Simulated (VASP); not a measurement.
A 63-atom supercell of GaP (zinc blende) holds Ga vacancy in charge state -2. Its atoms are relaxed twice with PBE, with the total moment held at 1 and at 3 μB. The energies compared are from single HSE06 runs at these fixed positions. Method: HSE06 screened hybrid, VASP's PBE PAW potentials (set 64) (plane waves; VASP 6.6.1). Settings: PREC = Normal, LREAL = Auto, ISYM = 0, NELECT = 255.0, EDIFF = 1E-5, 400 eV cut-off, 1×1×1 Γ-centred mesh, Gaussian smearing of 0.050 eV, potentials Ga P.

The cell is charged, with a uniform compensating background. The supercell is sampled at Γ alone, which is coarse: total energies, pressure and levels can be off, energies of defects by several tenths of an eV.

Problem. Which spin state lies lower, and by how much?

Solution. The state with 1 μB lies lower, by 1.55 eV. Of the vacancy's dangling-bond levels, the lower one (a1) is full and the threefold one (t2) holds five electrons here, so they can't give 3 μB by themselves, and the upper state has an electron promoted into the host's conduction band. The difference is thus mostly the cost of that promotion, not of a spin flip within the vacancy's levels.

The cell is a supercell with a defect, built from GaP (zinc blende). The cell's shape comes from a PBE relaxation.
